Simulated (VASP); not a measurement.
# AgAu (P4/mmm) in VASP: single point with r2SCAN

Aim: the single point of AgAu with r2SCAN.

Everything below comes from runs of VASP 6.6.1. Logs are shortened: lines on timing, memory, paths and dates and some standing lists are left out, and cuts for length are marked.

**1. The cell of the first run**

The structure is tetragonal, space group P4/mmm (No. 123). Conventional cell: a = 2.918 Å, b = 2.918 Å, c = 4.190 Å, α = 90.00°, β = 90.00°, γ = 90.00°. Within 3.8 Å of Ag (site symmetry 4/mmm) lie 4 Ag at 2.92 Å and 8 Au at 2.94 Å. Au (site symmetry 4/mmm) has 4 Au at 2.92 Å and 8 Ag at 2.94 Å within 3.8 Å.

**2. Single point, r2SCAN**

POSCAR reads:

```
AgAu
1.0
    2.9179962600      0.0000000000      0.0000000000
    0.0000000000      2.9179962600      0.0000000000
    0.0000000000      0.0000000000      4.1895200717
Ag Au
1 1
Direct
    0.0000000000      0.0000000000      0.0000000000
    0.5000000000      0.5000000000      0.5000000000
```

INCAR.step1 reads:

```
SYSTEM = AgAu
  PREC = Accurate
  ENCUT = 550
  ISMEAR = 0
  SIGMA = 0.1
  LREAL = .False.
  LASPH = .True.
  NELM = 120
  NBANDS = 18
  GGA = PE
  ALGO = Normal
  EDIFF = 1E-5
  LWAVE = .True.
  LCHARG = .False.
  GGA_COMPAT = .False.
```

INCAR.step2 reads:

```
SYSTEM = AgAu
  PREC = Accurate
  ENCUT = 550
  EDIFF = 1E-6
  ISMEAR = 0
  SIGMA = 0.1
  LREAL = .False.
  LASPH = .True.
  NELM = 120
  ALGO = Normal
  ISIF = 2
  LWAVE = .False.
  LCHARG = .True.
  METAGGA = R2SCAN
  LMIXTAU = .True.
  LELF = .True.
  LVHAR = .True.
  NBANDS = 18
  ISTART = 1
  GGA_COMPAT = .False.
```

KPOINTS reads:

```
Automatic mesh
0
Gamma
  18 18 14
  0 0 0
```

Potentials or basis: VASP PAW PBE potentials, release 64 (Ag, Au).

Launch:

```sh
cat potpaw_PBE.64/Ag/POTCAR potpaw_PBE.64/Au/POTCAR > POTCAR
cp INCAR.step1 INCAR
mpirun -np 1 vasp_std > vasp.out
cp INCAR.step2 INCAR
mpirun -np 1 vasp_std > vasp.out
```

OUTCAR:

```text
SYSTEM = AgAu
   PREC = Accurate
   ENCUT = 550
   EDIFF = 1E-6
   ISMEAR = 0
   LREAL = .False.
   LASPH = .True.
   NELM = 120
   ISIF = 2
   METAGGA = R2SCAN
   ISTART = 1

 ion  position               nearest neighbor table
   1  0.000  0.000  0.000-   2 2.94   2 2.94   2 2.94   2 2.94   2 2.94   2 2.94   2 2.94   2 2.94

   2  0.500  0.500  0.500-   1 2.94   1 2.94   1 2.94   1 2.94   1 2.94   1 2.94   1 2.94   1 2.94

  LATTYP: Found a simple tetragonal cell.
 ALAT       =     2.9179962600
 C/A-ratio  =     1.4357523788

  Lattice vectors:

 A1 = (   2.9179962600,   0.0000000000,   0.0000000000)
 A2 = (   0.0000000000,   2.9179962600,   0.0000000000)
 A3 = (   0.0000000000,   0.0000000000,   4.1895200717)

Analysis of symmetry for initial positions (statically):
=====================================================================
 Subroutine PRICEL returns:
 Original cell was already a primitive cell.

 Routine SETGRP: Setting up the symmetry group for a
 simple tetragonal supercell.

 Subroutine GETGRP returns: Found 16 space group operations
 (whereof 16 operations were pure point group operations)
 out of a pool of 16 trial point group operations.

The static configuration has the point symmetry D_4h.

Analysis of symmetry for dynamics (positions and initial velocities):
=====================================================================
 Subroutine PRICEL returns:
 Original cell was already a primitive cell.

 Routine SETGRP: Setting up the symmetry group for a
 simple tetragonal supercell.

 Subroutine GETGRP returns: Found 16 space group operations
 (whereof 16 operations were pure point group operations)
 out of a pool of 16 trial point group operations.

The dynamic configuration has the point symmetry D_4h.

 Subroutine INISYM returns: Found 16 space group operations
 (whereof 16 operations are pure point group operations),
 and found     1 'primitive' translations

----------------------------------------------------------------------------------------

                                     Primitive cell

  volume of cell :      35.6725

  direct lattice vectors                    reciprocal lattice vectors
     2.917996260  0.000000000  0.000000000     0.342700919  0.000000000  0.000000000
     0.000000000  2.917996260  0.000000000     0.000000000  0.342700919  0.000000000
     0.000000000  0.000000000  4.189520072     0.000000000  0.000000000  0.238690824

  length of vectors
     2.917996260  2.917996260  4.189520072     0.342700919  0.342700919  0.238690824

  position of ions in fractional coordinates (direct lattice)
     0.000000000  0.000000000  0.000000000
     0.500000000  0.500000000  0.500000000
[... 79 lines left out ...]
   EDIFFG = 0.1E-04   stopping-criterion for IOM
   NSW    =      0    number of steps for IOM
   IBRION =     -1    ionic relax: 0-MD 1-quasi-New 2-CG
   NFREE  =      0    steps in history (QN), initial steepest desc. (CG)
   ISIF   =      2    stress and relaxation
   ISYM   =      2    0-nonsym 1-usesym 2-fastsym
   POTIM  = 0.5000    time-step for ionic-motion
   TEBEG  =    0.0;   TEEND  =   0.0 temperature during run
   PSTRESS=    0.0 pullay stress
   NELECT =      22.0000    total number of electrons
   NUPDOWN=      -1.0000    fix difference up-down
   EMIN   =  10.00;   EMAX   =-10.00  energy-range for DOS
   EFERMI =   0.00;   METHOD = LEGACY
   ISMEAR =     0;   SIGMA  =   0.10  broadening in eV -4-tet -1-fermi 0-gaus
   EFERMI_NEDOS =   21; number of points for ismear=-14 and -15
   IALGO  =     38    algorithm
   IMIX   =      4    mixing-type and parameters
     AMIX     =   0.40;   BMIX     =  1.00
     AMIX_MAG =   1.60;   BMIX_MAG =  1.00
  volume/ion in A,a.u.               =      17.84       120.37
  Fermi-wavevector in a.u.,A,eV,Ry     =   1.393492  2.633318 26.420064  1.941820
  Thomas-Fermi vector in A             =   2.517133
   LORBIT       =      0    0 simple, 1 ext, 2 COOP (PROOUT), +10 PAW based schemes
   METAGGA = R2SCAN    functional components
   LHFCALC =     F    Hartree Fock is set to
   AEXX    =    0.0000 exact exchange contribution
   IVDW    =     0    specifies the selected vdW correction
   LEPSILON=     F    determine dielectric tensor
   LRPA    =     F    only Hartree local field effects (RPA)
 non-spin polarized calculation
 Gauss-broadening in eV      SIGMA  =   0.10
  energy-cutoff  :      550.00
  volume of cell :       35.67
 maximum number of plane-waves:      1059
 NGX is ok and might be reduce to    24
   NGX = 11   NGY = 11   NGZ = 17

 number of electron      22.0000005 magnetization

 Free energy of the ion-electron system (eV)
  ---------------------------------------------------
  ext. energy  EPLUGINS =         0.00000000
  ---------------------------------------------------
  free energy    TOTEN  =       -72.10177604 eV

  energy without entropy =      -72.09906450  energy(sigma->0) =      -72.10042027

 E-fermi :   8.1514     XC(G=0): -12.9740

 val. band max:        8.1467476139   @ k =   0.5000   0.1111   0.2143
 cond. band min:       8.1564850401   @ k =   0.1111   0.0556   0.2143
 fundamental gap:      0.0097374261
 Fermi energy:         8.1514188805

 k-point     1 :       0.0000    0.0000    0.0000
  band No.  band energies     occupation
      1      -0.5208      2.00000
      2       1.5657      2.00000
      3       1.6852      2.00000
      4       3.2863      2.00000
      5       3.3961      2.00000
      6       3.3961      2.00000
[... 481 lines left out ...]
      5       3.3041      2.00000
      6       3.5139      2.00000
[... 10 lines left out ...]
     17      21.8550      0.00000
     18      25.9888      0.00000

 [... further k-points ...]

------------------------ aborting loop because EDIFF is reached ----------------------------------------

  FORCE on cell =-STRESS in cart. coord.  units (eV):
  Direction    XX          YY          ZZ          XY          YZ          ZX
  --------------------------------------------------------------------------------------
  -------------------------------------------------------------------------------------
  Total       -0.6615818     -0.6615818     -0.6770169      0.0000000      0.0000000      0.0000000
  in kB      -29.7139522    -29.7139522    -30.4071959      0.0000000      0.0000000      0.0000000
  external PRESSURE =     -29.9450334 kB  Pullay stress =       0.0000000 kB

 VOLUME and BASIS-vectors are now :
 -----------------------------------------------------------------------------
  energy-cutoff  :      550.00
  volume of cell :       35.67
      direct lattice vectors                 reciprocal lattice vectors
     2.917996260  0.000000000  0.000000000     0.342700919  0.000000000  0.000000000
     0.000000000  2.917996260  0.000000000     0.000000000  0.342700919  0.000000000
     0.000000000  0.000000000  4.189520072     0.000000000  0.000000000  0.238690824

 POSITION                                       TOTAL-FORCE (eV/Angst)
 -----------------------------------------------------------------------------------
      0.00000      0.00000      0.00000         0.000000      0.000000      0.000000
      1.45900      1.45900      2.09476         0.000000      0.000000      0.000000
 -----------------------------------------------------------------------------------
    total drift:                                0.000000      0.000000     -0.000000

  FREE ENERGIE OF THE ION-ELECTRON SYSTEM (eV)
  ---------------------------------------------------
  free  energy   TOTEN  =       -72.1017760381 eV

  energy  without entropy=      -72.0990645010  energy(sigma->0) =      -72.10042027
```

OUTCAR.step1:

```text
SYSTEM = AgAu
   PREC = Accurate
   ENCUT = 550
   ISMEAR = 0
   LREAL = .False.
   LASPH = .True.
[... 728 lines left out ...]
      0.00000      0.00000      0.00000         0.000000      0.000000      0.000000
      1.45900      1.45900      2.09476         0.000000      0.000000      0.000000
 -----------------------------------------------------------------------------------
    total drift:                                0.000000      0.000000     -0.000000

  FREE ENERGIE OF THE ION-ELECTRON SYSTEM (eV)
  ---------------------------------------------------
  free  energy   TOTEN  =        -6.0619089777 eV

  energy  without entropy=       -6.0590906649  energy(sigma->0) =       -6.06049982
```

Run time: 13 min. Hardware: 1 thread of Oxide Virtual Turin-like, shared host; peak memory 0.39 GiB.

Results:

- Free energy: -72.1018 eV
- Pressure: -3.0 GPa
- Band gap on the k mesh: zero (bands 11 and 12 overlap by 7.68 eV)

Caveat: the PAW data sets were made with another functional, which shifts forces and pressure a little; spin-orbit coupling is left out, which moves the levels of the heavy elements.
